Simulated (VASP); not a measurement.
All values below come from PBE GGA, VASP's PBE PAW potentials (set 64) (plane waves; VASP).

A VASP calculation is set up with these files.

File KPOINTS:
```
Automatic mesh
0
Gamma
6 6 6
0 0 0
```

POSCAR:
```
GaSb
1
    0.0000000000     3.0500000000     3.0500000000
    3.0500000000     0.0000000000     3.0500000000
    3.0500000000     3.0500000000     0.0000000000
Ga Sb
1 1
Direct
 -0.0114754098   0.0114754098   0.0278688525
  0.2500000000   0.2500000000   0.2500000000
```

**INCAR**
```
# general
SYSTEM =GaSb
PREC   =Accurate
ENCUT  =400
LREAL  =.FALSE.
LASPH  =.TRUE.

# electronic loop
EDIFF  =1E-6
NELM   =100
ALGO   =Normal
LMAXMIX=4

# smearing
ISMEAR =0
SIGMA  =0.05

# functional
GGA    =PE

# ions
IBRION =2
NSW    =40
ISIF   =2
EDIFFG =-0.01

# output
LWAVE  =.FALSE.
LCHARG =.FALSE.
```

POTCAR, in this order: Ga_d Sb (PBE.64 set). Program: vasp_std.

What VASP printed:

### OSZICAR
```
       N       E                     dE             d eps       ncg     rms          rms(c)
DAV:   1     0.719714768561E+02    0.71971E+02   -0.77352E+03  2920   0.151E+03
DAV:   2    -0.214026127581E+01   -0.74112E+02   -0.71971E+02  3202   0.280E+02
DAV:   3    -0.721253205534E+01   -0.50723E+01   -0.50375E+01  3692   0.684E+01
DAV:   4    -0.730021306292E+01   -0.87681E-01   -0.87321E-01  3278   0.999E+00
DAV:   5    -0.730265074468E+01   -0.24377E-02   -0.24375E-02  3795   0.143E+00    0.326E+00
DAV:   6    -0.725501531067E+01    0.47635E-01   -0.77490E-02  4034   0.492E+00    0.197E+00
DAV:   7    -0.724112349201E+01    0.13892E-01   -0.47494E-02  3287   0.205E+00    0.366E-01
DAV:   8    -0.724212773208E+01   -0.10042E-02   -0.51340E-03  3516   0.989E-01    0.865E-02
DAV:   9    -0.724262484074E+01   -0.49711E-03   -0.81454E-04  3120   0.251E-01    0.367E-02
DAV:  10    -0.724265371050E+01   -0.28870E-04   -0.42553E-05  3596   0.523E-02    0.103E-02
DAV:  11    -0.724268134964E+01   -0.27639E-04   -0.42427E-05  3032   0.526E-02    0.434E-03
DAV:  12    -0.724268217447E+01   -0.82483E-06   -0.13246E-06  3224   0.116E-02
   1 F= -.72426822E+01 E0= -.72426281E+01  d E =-.724268E+01
       N       E                     dE             d eps       ncg     rms          rms(c)
DAV:   1    -0.728236538765E+01   -0.39684E-01   -0.11421E+01  3272   0.288E+01    0.302E-01
DAV:   2    -0.730743360345E+01   -0.25068E-01   -0.25468E-01  3410   0.479E+00    0.116E-01
DAV:   3    -0.730816972090E+01   -0.73612E-03   -0.76678E-03  4132   0.842E-01    0.675E-02
DAV:   4    -0.730819782550E+01   -0.28105E-04   -0.25327E-04  3487   0.225E-01    0.153E-02
DAV:   5    -0.730820424859E+01   -0.64231E-05   -0.36971E-05  3177   0.723E-02    0.586E-03
DAV:   6    -0.730820496695E+01   -0.71836E-06   -0.42149E-06  3387   0.261E-02
   2 F= -.73082050E+01 E0= -.73080783E+01  d E =-.655228E-01
       N       E                     dE             d eps       ncg     rms          rms(c)
DAV:   1    -0.730938780690E+01   -0.11836E-02   -0.58319E-01  3227   0.620E+00    0.688E-02
DAV:   2    -0.731049961727E+01   -0.11118E-02   -0.11299E-02  4089   0.103E+00    0.269E-02
DAV:   3    -0.731050625429E+01   -0.66370E-05   -0.73860E-05  3607   0.884E-02    0.154E-02
DAV:   4    -0.731050793509E+01   -0.16808E-05   -0.80652E-06  3412   0.491E-02    0.198E-03
DAV:   5    -0.731050829820E+01   -0.36311E-06   -0.26191E-06  2905   0.196E-02
   3 F= -.73105083E+01 E0= -.73103960E+01  d E =-.678261E-01
       N       E                     dE             d eps       ncg     rms          rms(c)
DAV:   1    -0.731048142530E+01    0.26510E-04   -0.67267E-03  3217   0.664E-01    0.748E-03
DAV:   2    -0.731049410427E+01   -0.12679E-04   -0.12840E-04  4132   0.110E-01    0.296E-03
DAV:   3    -0.731049415075E+01   -0.46487E-07   -0.53657E-07  2502   0.864E-03
   4 F= -.73104942E+01 E0= -.73103816E+01  d E =-.678120E-01
       N       E                     dE             d eps       ncg     rms          rms(c)
DAV:   1    -0.731121321280E+01   -0.71911E-03   -0.20547E-01  3267   0.367E+00    0.423E-02
DAV:   2    -0.731159918825E+01   -0.38598E-03   -0.39301E-03  4101   0.607E-01    0.156E-02
DAV:   3    -0.731160083063E+01   -0.16424E-05   -0.20478E-05  3628   0.490E-02    0.889E-03
DAV:   4    -0.731160131622E+01   -0.48558E-06   -0.25702E-06  3262   0.283E-02
   5 F= -.73116013E+01 E0= -.73115135E+01  d E =-.110717E-02
       N       E                     dE             d eps       ncg     rms          rms(c)
DAV:   1    -0.731161567556E+01   -0.14845E-04   -0.68925E-03  3267   0.672E-01    0.767E-03
DAV:   2    -0.731162858314E+01   -0.12908E-04   -0.13103E-04  4082   0.111E-01    0.278E-03
DAV:   3    -0.731162867485E+01   -0.91707E-07   -0.64917E-07  2527   0.895E-03
   6 F= -.73116287E+01 E0= -.73115415E+01  d E =-.113452E-02
       N       E                     dE             d eps       ncg     rms          rms(c)
DAV:   1    -0.731167156023E+01   -0.42977E-04   -0.12114E-02  3242   0.891E-01    0.995E-03
DAV:   2    -0.731169420084E+01   -0.22641E-04   -0.22993E-04  4098   0.147E-01    0.389E-03
DAV:   3    -0.731169429710E+01   -0.96255E-07   -0.10900E-06  2656   0.119E-02
   7 F= -.73116943E+01 E0= -.73116089E+01  d E =-.656222E-04
```

File OUTCAR:
```
------------------------ aborting loop because EDIFF is reached ----------------------------------------
  FORCE on cell =-STRESS in cart. coord.  units (eV):
  Direction    XX          YY          ZZ          XY          YZ          ZX
  --------------------------------------------------------------------------------------
  Total        0.9684928      0.9691930      0.9683864     -0.0021230     -0.0062374     -0.0022027
  in kB       27.3449721     27.3647400     27.3419673     -0.0599412     -0.1761095     -0.0621920
  external PRESSURE =      27.3505598 kB  Pullay stress =       0.0000000 kB
  volume of cell :       56.75
      direct lattice vectors                 reciprocal lattice vectors
     0.000000000  3.050000000  3.050000000    -0.163934426  0.163934426  0.163934426
     3.050000000  0.000000000  3.050000000     0.163934426 -0.163934426  0.163934426
     3.050000000  3.050000000  0.000000000     0.163934426  0.163934426 -0.163934426
  FREE ENERGIE OF THE ION-ELECTRON SYSTEM (eV)
  ---------------------------------------------------
  free  energy   TOTEN  =        -7.3116942971 eV

  energy  without entropy=       -7.3115235066  energy(sigma->0) =       -7.31160890

 reached required accuracy - stopping structural energy minimisation
```
(Selected blocks of OUTCAR.)

**CONTCAR**
```
GaSb
   1.00000000000000
     0.0000000000000000    3.0499999999999998    3.0499999999999998
     3.0499999999999998    0.0000000000000000    3.0499999999999998
     3.0499999999999998    3.0499999999999998    0.0000000000000000
  Ga              Sb
     1     1
Direct
     0.9942732574941157    0.0056853329852258    0.0138919865379988
     0.2442513327058851    0.2557900768147733    0.2639768659620005
```

The compound is GaSb in the zinc blende structure. In the starting cell atoms are displaced from their ideal sites. This run relaxes the ions in a fixed cell.
